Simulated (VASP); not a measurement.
Level of theory: HSE06 screened hybrid, VASP's PBE PAW potentials (set 64) (plane waves; VASP).

A VASP calculation is set up with these files.

### KPOINTS
```
Automatic mesh
0
Gamma
1 1 1
0 0 0
```

### POSCAR
```
CaGa35N36
1
    4.8683178927    -8.4321738171     0.0000000000
    4.8683178927     8.4321738171     0.0000000000
    0.0000000000     0.0000000000    10.5562839806
Ga N Ca
35 36 1
Direct
  0.2217458994   0.1103818080   0.2496765943
  0.1097813729   0.2197391839   0.9993430345
  0.2218628774   0.1103403227   0.7498865112
  0.1074698725   0.2179959694   0.5019489551
  0.2147506031   0.4406383556   0.2452405016
  0.1097484146   0.5565531123   0.9992458203
  0.2214448805   0.4438625733   0.7550534916
  0.1073479461   0.5557245428   0.5018579488
  0.2219204249   0.7778225905   0.2496778384
  0.1110212340   0.8886526939   0.9996310920
  0.2219775426   0.7777501384   0.7497840394
  0.1109290993   0.8885772182   0.4995202878
  0.5555312956   0.1110299102   0.2495072271
  0.4431633240   0.2198091570   0.9994525050
  0.5559229536   0.1111404578   0.7502030254
  0.4439604893   0.2184230055   0.5018015042
  0.5586359637   0.4407117738   0.2456387504
  0.4443294166   0.5554710393   0.0006870171
  0.5553760084   0.4439137897   0.7550031687
  0.5589289072   0.7845416607   0.2455509909
  0.4433145224   0.8898423334   0.9994157276
  0.5556274967   0.7778117840   0.7550140966
  0.4440490364   0.8920768039   0.5018665962
  0.8886004922   0.1109111834   0.2495849569
  0.7776319949   0.2220886161   0.9998895295
  0.8883978799   0.1110072494   0.7502287655
  0.7775310357   0.2219770921   0.4996343844
  0.8885419962   0.4442226524   0.2495300192
  0.7796340661   0.5564472862   0.9994269466
  0.8883332754   0.4435236728   0.7501568007
  0.7808914856   0.5556481000   0.5019000857
  0.8892393291   0.7777767929   0.2497277660
  0.7798750637   0.8897865762   0.9994296324
  0.8891843840   0.7776216813   0.7498341706
  0.7812470876   0.8918268317   0.5019221366
  0.2223986247   0.1115278092   0.4386557936
  0.1095170686   0.2189959648   0.1864235822
  0.2216789325   0.1101416892   0.9374300038
  0.1110580568   0.2221105124   0.6894097947
  0.1884581676   0.4273590281   0.4291274544
  0.1095338614   0.5570637874   0.1863874396
  0.2201604552   0.4433351951   0.9434280307
  0.1110030142   0.5551516412   0.6893208828
  0.2225114021   0.7771983307   0.4386794171
  0.1109844904   0.8886651408   0.1885946977
  0.2218317100   0.7780209128   0.9373488009
  0.1110348763   0.8885981049   0.6874240337
  0.5560294569   0.1112697189   0.4376047825
  0.4425839108   0.2191443617   0.1865148455
  0.5560999819   0.1113197985   0.9377777389
  0.4443606709   0.2221767913   0.6893384031
  0.5712661546   0.4281602807   0.4294580889
  0.4440385062   0.5553437221   0.1940334801
  0.5561433628   0.4433295176   0.9434077235
  0.4441021645   0.5552116643   0.7088590884
  0.5717575948   0.8101079546   0.4293475641
  0.4427528784   0.8899792067   0.1865080035
  0.5564087551   0.7794146926   0.9433763495
  0.4445278591   0.8885153655   0.6893185555
  0.8882104339   0.1110982822   0.4376703686
  0.7776625531   0.2220809788   0.1884694102
  0.8883378151   0.1112268060   0.9377780904
  0.7775966570   0.2218907150   0.6874362993
  0.8880558080   0.4434981824   0.4376500531
  0.7802802734   0.5569975977   0.1865261134
  0.8882627547   0.4436148793   0.9377562886
  0.7772080517   0.5550544038   0.6894226052
  0.8880071914   0.7771717046   0.4387047399
  0.7805319163   0.8899067553   0.1865137305
  0.8895336985   0.7779585709   0.9374384538
  0.7773766724   0.8883853494   0.6894185650
  0.4433765472   0.5551376248   0.4921228086
```

### INCAR
```
AEXX  =  0.25
ALGO  =  Normal
EDIFF  =  1E-5
ENCUT  =  400
GGA  =  PE
HFSCREEN  =  0.2
ISIF  =  0
ISMEAR  =  0
ISPIN  =  2
ISYM  =  0
LASPH  =  .TRUE.
LCHARG  =  .FALSE.
LHFCALC  =  .TRUE.
LMAXMIX  =  4
LORBIT  =  10
LREAL  =  Auto
LWAVE  =  .FALSE.
MAGMOM  =  72*0.0139
NELECT  =  293.0
NELM  =  50
NELMIN  =  4
NUPDOWN  =  1
PREC  =  Normal
PRECFOCK  =  Fast
SIGMA  =  0.05
SYSTEM  =  CaGa35N36
```

POTCAR, in this order: Ga N Ca_sv (PBE.64 set). Program: vasp_gam. Read from the step before: WAVECAR.

What VASP printed:

File OSZICAR:
```
       N       E                     dE             d eps       ncg     rms          rms(c)
DAV:   1    -0.528628097195E+03   -0.52863E+03   -0.22846E+01   762   0.121E+01    0.982E+00
DAV:   2    -0.528942529093E+03   -0.31443E+00   -0.13046E+00   885   0.270E+00    0.658E+00
DAV:   3    -0.528898056422E+03    0.44473E-01   -0.52906E-01   858   0.200E+00    0.401E+00
DAV:   4    -0.528873255353E+03    0.24801E-01   -0.13204E-01   876   0.913E-01    0.237E+00
DAV:   5    -0.528853934478E+03    0.19321E-01   -0.25023E-02   975   0.364E-01    0.133E+00
DAV:   6    -0.528847773894E+03    0.61606E-02   -0.89209E-03  1011   0.211E-01    0.751E-01
DAV:   7    -0.528846057169E+03    0.17167E-02   -0.49441E-03   939   0.166E-01    0.426E-01
DAV:   8    -0.528846043632E+03    0.13537E-04   -0.36259E-03   921   0.129E-01    0.244E-01
DAV:   9    -0.528846168882E+03   -0.12525E-03   -0.17492E-03   894   0.891E-02    0.152E-01
DAV:  10    -0.528846170041E+03   -0.11590E-05   -0.85384E-04   894   0.697E-02    0.949E-02
DAV:  11    -0.528846136371E+03    0.33670E-04   -0.33386E-04   903   0.477E-02    0.610E-02
DAV:  12    -0.528846106200E+03    0.30170E-04   -0.91586E-05   840   0.265E-02    0.380E-02
DAV:  13    -0.528846093341E+03    0.12860E-04   -0.38179E-05   636   0.136E-02    0.229E-02
DAV:  14    -0.528846093685E+03   -0.34463E-06   -0.40188E-05   633   0.102E-02
   1 F= -.52884609E+03 E0= -.52884609E+03  d E =-.170536E-07  mag=     1.0000
```

File OUTCAR:
```
------------------------ aborting loop because EDIFF is reached ----------------------------------------
  volume of cell :      866.68
      direct lattice vectors                 reciprocal lattice vectors
     4.868317893 -8.432173817  0.000000000     0.102704879 -0.059296690  0.000000000
     4.868317893  8.432173817  0.000000000     0.102704879  0.059296690  0.000000000
     0.000000000  0.000000000 10.556283981     0.000000000  0.000000000  0.094730305
  FREE ENERGIE OF THE ION-ELECTRON SYSTEM (eV)
  ---------------------------------------------------
  free  energy   TOTEN  =      -528.8460936853 eV

  energy  without entropy=     -528.8460936683  energy(sigma->0) =     -528.84609368

  exchange ACFDT corr.  =         0.00000000  see jH, gK, PRB 81, 115126

 total charge

# of ion       s       p       d       tot
------------------------------------------
    1        1.007   1.390   0.380   2.777
    2        1.010   1.406   0.388   2.804
    3        1.007   1.392   0.382   2.782
    4        1.022   1.435   0.393   2.850
    5        1.011   1.419   0.387   2.817
    6        1.010   1.406   0.388   2.804
    7        1.010   1.404   0.385   2.799
    8        1.022   1.435   0.393   2.850
    9        1.007   1.390   0.380   2.777
   10        1.007   1.387   0.380   2.774
   11        1.007   1.392   0.382   2.781
   12        1.007   1.379   0.377   2.763
   13        1.007   1.392   0.381   2.780
   14        1.010   1.406   0.388   2.804
   15        1.007   1.389   0.382   2.778
   16        1.022   1.435   0.393   2.849
   17        1.011   1.419   0.387   2.817
   18        0.996   1.345   0.363   2.705
   19        1.010   1.404   0.385   2.800
   20        1.012   1.420   0.387   2.818
   21        1.010   1.406   0.388   2.803
   22        1.010   1.405   0.385   2.800
   23        1.022   1.435   0.393   2.850
   24        1.007   1.393   0.381   2.781
   25        1.006   1.388   0.381   2.774
   26        1.007   1.389   0.382   2.778
   27        1.006   1.390   0.378   2.774
   28        1.007   1.392   0.381   2.780
   29        1.010   1.406   0.388   2.804
   30        1.007   1.389   0.382   2.778
   31        1.022   1.435   0.393   2.849
   32        1.007   1.391   0.380   2.778
   33        1.010   1.406   0.388   2.804
   34        1.007   1.391   0.382   2.780
   35        1.022   1.436   0.393   2.851
   36        1.228   2.439   0.000   3.667
   37        1.228   2.452   0.000   3.680
   38        1.225   2.452   0.000   3.678
   39        1.226   2.446   0.000   3.672
   40        1.260   2.404   0.000   3.664
   41        1.228   2.452   0.000   3.680
   42        1.229   2.445   0.000   3.674
   43        1.226   2.446   0.000   3.671
   44        1.228   2.439   0.000   3.667
   45        1.226   2.448   0.000   3.675
   46        1.225   2.452   0.000   3.678
   47        1.227   2.447   0.000   3.673
   48        1.240   2.429   0.000   3.669
   49        1.228   2.452   0.000   3.680
   50        1.225   2.453   0.000   3.679
   51        1.226   2.446   0.000   3.672
   52        1.259   2.406   0.000   3.666
   53        1.232   2.407   0.000   3.638
   54        1.229   2.446   0.000   3.675
   55        1.234   2.453   0.000   3.688
   56        1.259   2.406   0.000   3.665
   57        1.228   2.452   0.000   3.680
   58        1.229   2.446   0.000   3.675
   59        1.226   2.446   0.000   3.672
   60        1.241   2.428   0.000   3.669
   61        1.225   2.449   0.000   3.674
   62        1.225   2.453   0.000   3.679
   63        1.226   2.448   0.000   3.674
   64        1.241   2.428   0.000   3.669
   65        1.228   2.452   0.000   3.680
   66        1.225   2.453   0.000   3.679
   67        1.226   2.446   0.000   3.671
   68        1.228   2.439   0.000   3.667
   69        1.228   2.452   0.000   3.680
   70        1.226   2.452   0.000   3.677
   71        1.226   2.446   0.000   3.672
   72        2.067   5.880   0.316   8.263
--------------------------------------------------
tot         81.746 142.887  13.769 238.403

 magnetization (x)

# of ion       s       p       d       tot
------------------------------------------
    1        0.002   0.000  -0.003  -0.001
    2        0.002   0.002  -0.004  -0.000
    3        0.002   0.001  -0.003  -0.000
    4       -0.005  -0.007   0.009  -0.003
    5       -0.005  -0.011   0.009  -0.007
    6        0.002   0.002  -0.004  -0.000
    7        0.004   0.005  -0.008   0.002
    8       -0.005  -0.007   0.009  -0.003
    9        0.002   0.000  -0.003  -0.001
   10        0.002   0.001  -0.003   0.000
   11        0.002   0.001  -0.003  -0.000
   12        0.002   0.000  -0.004  -0.001
   13        0.000  -0.002  -0.002  -0.003
...
```
(Selected blocks of OUTCAR.)

OUTCAR:
```
 val. band max:        1.8074977350   @ k =   0.0000   0.0000   0.0000

 cond. band min:       2.1898783438   @ k =   0.0000   0.0000   0.0000


 Fermi energy:         2.0006068572

 spin component 1

 k-point     1 :       0.0000    0.0000    0.0000
  band No.  band energies     occupation
      1     -39.9952      1.00000
      2     -19.9097      1.00000
      3     -19.9051      1.00000
      4     -19.6670      1.00000
      5     -15.2685      1.00000
      6     -14.3938      1.00000
      7     -14.1838      1.00000
      8     -14.1668      1.00000
      9     -14.1560      1.00000
     10     -13.8543      1.00000
     11     -13.8543      1.00000
     12     -13.8146      1.00000
     13     -13.7268      1.00000
     14     -13.3320      1.00000
     15     -13.3282      1.00000
     16     -13.1982      1.00000
     17     -13.1702      1.00000
     18     -13.1697      1.00000
     19     -13.1442      1.00000
     20     -13.0815      1.00000
     21     -13.0808      1.00000
     22     -13.0689      1.00000
     23     -13.0683      1.00000
     24     -12.9973      1.00000
     25     -12.9674      1.00000
     26     -12.8151      1.00000
     27     -12.7260      1.00000
     28     -12.7244      1.00000
     29     -12.3558      1.00000
     30     -12.3413      1.00000
     31     -12.2785      1.00000
     32     -12.2424      1.00000
     33     -12.2415      1.00000
     34     -12.2149      1.00000
     35     -12.1812      1.00000
     36     -12.1803      1.00000
     37     -12.1742      1.00000
     38     -12.1722      1.00000
     39     -12.1531      1.00000
     40     -11.9317      1.00000
     41      -5.2989      1.00000
     42      -4.8248      1.00000
     43      -4.6114      1.00000
     44      -4.6060      1.00000
     45      -4.4516      1.00000
     46      -4.4309      1.00000
     47      -4.4275      1.00000
     48      -4.3888      1.00000
     49      -4.3881      1.00000
...
```

The cell is charged, with a uniform compensating background. The supercell is sampled at Γ alone, which is coarse: total energies, pressure and levels can be off, energies of defects by several tenths of an eV.

The cell is a supercell with a defect, built from GaN (wurtzite): Ca_Ga, charge +2. The cell's shape comes from a PBE relaxation.
